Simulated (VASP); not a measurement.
Here is the system:

```xyz
2
Lattice="0.0000 3.3300 3.3300 3.3300 0.0000 3.3300 3.3300 3.3300 0.0000" Properties=species:S:1:pos:R:3 pbc="T T T"
Sr     0.0000     0.0000     0.0000
Te     3.3300     3.3300     3.3300
```

The numbers are results of G0W0 on PBE orbitals, VASP's PBE PAW potentials (set 64) (plane waves; VASP), not measurements. Run with PREC = Normal, 500 eV cut-off, 4×4×4 Γ-centred mesh, Gaussian smearing of 0.010 eV, potentials Sr_sv_GW Te_GW.

The mesh is coarse and the basis finite, so the quasiparticle values are not converged.

The job: SrTe (rock salt), 2 atoms, G0W0@PBE, GW step alone, from stored PBE orbitals (64 bands, 64 frequency points, 150 eV cut-off for the response function, quasiparticle energies for 16 bands, one iteration), 500 eV, 4×4×4 Γ-centred mesh. Roughly how much core time does it take on a busy server core?

About 4 core-minutes (one run on a shared machine, a rough figure). It had 8 irreducible k-points, 64 bands, up to 1893 plane waves and one GW iteration.

The compound is SrTe in the rock salt structure. The cell was not relaxed at this level.
